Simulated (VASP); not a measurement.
Data:

```xyz
2
Lattice="0.0000 3.1200 3.1200 3.1200 0.0000 3.1200 3.1200 3.1200 0.0000" Properties=species:S:1:pos:R:3 pbc="T T T"
Sr     0.0000     0.0000     0.0000
Se     3.1200     3.1200     3.1200
```

The numbers are results of PBEsol GGA, VASP's PBE PAW potentials (set 64) (plane waves; VASP), not measurements. Numerical set-up: 520 eV cut-off, 7×7×7 Γ-centred mesh, Gaussian smearing of 0.050 eV, potentials Sr_sv Se.

Question: The ions, cell shape and volume are relaxed. Which structure does the run end with?

Answer: 
```xyz
2
Lattice="0.0000 3.1029 3.1029 3.1029 0.0000 3.1029 3.1029 3.1029 0.0000" Properties=species:S:1:pos:R:3 pbc="T T T"
Sr     0.0000     0.0000     0.0000
Se     3.1029     3.1029     3.1029
```
Space group Fm-3m (225), at a tolerance of 0.03 Å.

Question: How do energy and volume change from the first to the last step?

Answer: The energy (σ→0) changes by -1.1 meV/atom and the volume by -1.6 %, in 3 ionic steps.

```json
[
 {"step": "1", "E(σ→0) (eV)": "-9.8311", "max force (eV/Å)": "0.000", "pressure (GPa)": "-0.72", "volume (Å³)": "60.74"},
 {"step": "2", "E(σ→0) (eV)": "-9.8333", "max force (eV/Å)": "0.000", "pressure (GPa)": "0.16", "volume (Å³)": "59.54"},
 {"step": "3", "E(σ→0) (eV)": "-9.8334", "max force (eV/Å)": "0.000", "pressure (GPa)": "-0.01", "volume (Å³)": "59.75"}
]
```

The compound is SrSe in the rock salt structure. This run relaxes it. Symmetry was kept, so distortions that lower it aren't found.
